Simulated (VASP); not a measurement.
All values below come from PBE GGA, VASP's PBE PAW potentials (set 64) (plane waves; VASP).

VASP input:

POSCAR:
```
LaH2
1
    0.0000000000     2.8281700000     2.8281700000
    2.8281700000     0.0000000000     2.8281700000
    2.8281700000     2.8281700000     0.0000000000
La H
1 2
Direct
  0.0000000000   0.0000000000   0.0000000000
  0.7500000000   0.7500000000   0.7500000000
  0.2500000000   0.2500000000   0.2500000000
```

INCAR:
```
ISMEAR=1
NELM=100   ! most electronic steps
KGAMMA=.TRUE.
LMAXMIX=6   ! l cut-off of mixed one-centre charges
LCHARG=.FALSE.
LWAVE=.FALSE.
ALGO=Normal
ENCUT=400   ! plane-wave cut-off (eV)
LASPH=.TRUE.
ISIF=2   ! forces and stress, cell fixed
EDIFF=1E-6
LREAL=.FALSE.   ! projection in real space or not
GGA=PE
SIGMA=0.1
PREC=Accurate
SYSTEM=LaH2
KSPACING=0.8
```

POTCAR, in this order: La H (PBE.64 set). Program: vasp_std.

Output of the run:

### OSZICAR
```
       N       E                     dE             d eps       ncg     rms          rms(c)
DAV:   1     0.104428277992E+03    0.10443E+03   -0.36063E+03    80   0.123E+03
DAV:   2    -0.677693414893E+01   -0.11121E+03   -0.10886E+03   128   0.217E+02
DAV:   3    -0.137924372983E+02   -0.70155E+01   -0.69918E+01   112   0.914E+01
DAV:   4    -0.141284332966E+02   -0.33600E+00   -0.33572E+00   160   0.137E+01
DAV:   5    -0.141360803647E+02   -0.76471E-02   -0.76458E-02   136   0.252E+00    0.500E+00
DAV:   6    -0.135840356035E+02    0.55204E+00   -0.78164E-01   144   0.612E+00    0.250E+00
DAV:   7    -0.134454098796E+02    0.13863E+00   -0.60527E-01   136   0.506E+00    0.626E-01
DAV:   8    -0.134488470315E+02   -0.34372E-02   -0.27858E-02   134   0.210E+00    0.238E-01
DAV:   9    -0.134491060261E+02   -0.25899E-03   -0.38221E-03   144   0.782E-01    0.908E-02
DAV:  10    -0.134489558299E+02    0.15020E-03   -0.85623E-04   142   0.265E-01    0.138E-02
DAV:  11    -0.134489592749E+02   -0.34450E-05   -0.24022E-05   144   0.522E-02    0.509E-03
DAV:  12    -0.134489572742E+02    0.20007E-05   -0.84842E-06   142   0.365E-02    0.936E-04
DAV:  13    -0.134489573363E+02   -0.62116E-07   -0.11529E-07   106   0.423E-03
   1 F= -.13448957E+02 E0= -.13445799E+02  d E =-.947517E-02
```

File OUTCAR:
```
------------------------ aborting loop because EDIFF is reached ----------------------------------------
  FORCE on cell =-STRESS in cart. coord.  units (eV):
  Direction    XX          YY          ZZ          XY          YZ          ZX
  --------------------------------------------------------------------------------------
  Total        0.0690353      0.0690353      0.0690353     -0.0000000     -0.0000000      0.0000000
  in kB        2.4447536      2.4447536      2.4447536     -0.0000000     -0.0000000      0.0000000
  external PRESSURE =       2.4447536 kB  Pullay stress =       0.0000000 kB
  volume of cell :       45.24
      direct lattice vectors                 reciprocal lattice vectors
     0.000000000  2.828170000  2.828170000    -0.176792767  0.176792767  0.176792767
     2.828170000  0.000000000  2.828170000     0.176792767 -0.176792767  0.176792767
     2.828170000  2.828170000  0.000000000     0.176792767  0.176792767 -0.176792767
 POSITION                                       TOTAL-FORCE (eV/Angst)
 -----------------------------------------------------------------------------------
      0.00000      0.00000      0.00000         0.000000     -0.000000     -0.000000
      4.24226      4.24226      4.24226         0.000000     -0.000000      0.000000
      1.41409      1.41409      1.41409        -0.000000      0.000000     -0.000000
 -----------------------------------------------------------------------------------
    total drift:                               -0.000000     -0.000000      0.000000
  FREE ENERGIE OF THE ION-ELECTRON SYSTEM (eV)
  ---------------------------------------------------
  free  energy   TOTEN  =       -13.4489573363 eV

  energy  without entropy=      -13.4394821684  energy(sigma->0) =      -13.44579895
```
(Selected blocks of OUTCAR.)

OUTCAR:
```
 val. band max:        6.0459795416   @ k =  -0.3333   0.3333   0.0000

 cond. band min:       7.4758904781   @ k =   0.0000   0.0000   0.0000


 Fermi energy:         6.0592598371

 k-point     1 :       0.0000    0.0000    0.0000
  band No.  band energies     occupation
      1     -26.3852      2.00000
      2      -9.6690      2.00000
      3      -9.6690      2.00000
      4      -9.6690      2.00000
      5       0.1471      2.00000
      6       4.1379      2.00000
      7       7.4759     -0.00000
      8       7.4759     -0.00000
      9       7.4759     -0.00000
     10       8.2635      0.00000

 k-point     2 :       0.3333    0.0000    0.0000
  band No.  band energies     occupation
      1     -26.3097      2.00000
      2     -10.3984      2.00000
      3      -9.7521      2.00000
      4      -9.7521      2.00000
      5       1.3232      2.00000
      6       3.3158      2.00000
      7       7.6325     -0.00000
      8       7.6325     -0.00000
      9       7.8600     -0.00000
     10       8.2601      0.00000

 k-point     3 :       0.3333    0.3333    0.0000
  band No.  band energies     occupation
      1     -26.2849      2.00000
      2     -10.3975      2.00000
      3      -9.8942      2.00000
      4      -9.8942      2.00000
      5       2.0673      2.00000
      6       2.6261      2.00000
      7       5.9569      2.05482
      8       8.2051      0.00000
      9       8.2051      0.00000
     10       8.4418      0.00000

 k-point     4 :      -0.3333    0.3333    0.0000
  band No.  band energies     occupation
      1     -26.2592      2.00000
      2     -10.3239      2.00000
      3     -10.2980      2.00000
      4      -9.8647      2.00000
      5       2.2847      2.00000
      6       3.0231      2.00000
      7       6.0460      1.22259
      8       8.0816      0.00000
      9       8.1719      0.00000
     10       8.2533      0.00000
```

The structure comes from a computed database's LaH2 entry (Fm-3m); how it stands against other phases isn't given here. The cell was not relaxed at this level. The run is one of a series of settings (KGAMMA = .TRUE., KSPACING = 0.8, KPOINTS file removed against the base run), some of them coarse on purpose. The electron count is odd and the run is not spin-polarised, which forces a metal.
